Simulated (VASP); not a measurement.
A 63-atom supercell of BN (zinc blende) holds Si on the B site with a neighbouring N vacancy in charge state +0. It is relaxed twice: without spin polarisation (a closed shell, 0 μB), and spin-polarised with the total moment held at 2 μB. An open-shell singlet was not tried. Computed with PBE GGA, VASP's PBE PAW potentials (set 64) (plane waves; VASP). Run with PREC = Normal, LREAL = Auto, ISYM = 0, EDIFF = 1E-5, 400 eV cut-off, 1×1×1 Γ-centred mesh, Gaussian smearing of 0.050 eV, potentials B N Si.

The supercell is sampled at Γ alone, which is coarse: total energies, pressure and levels can be off, energies of defects by several tenths of an eV.

Q: Which of these two spin states lies lower, and by how much?

A: The state with 2 μB lies lower, by 0.22 eV.

The cell is a supercell with a defect, built from BN (zinc blende).
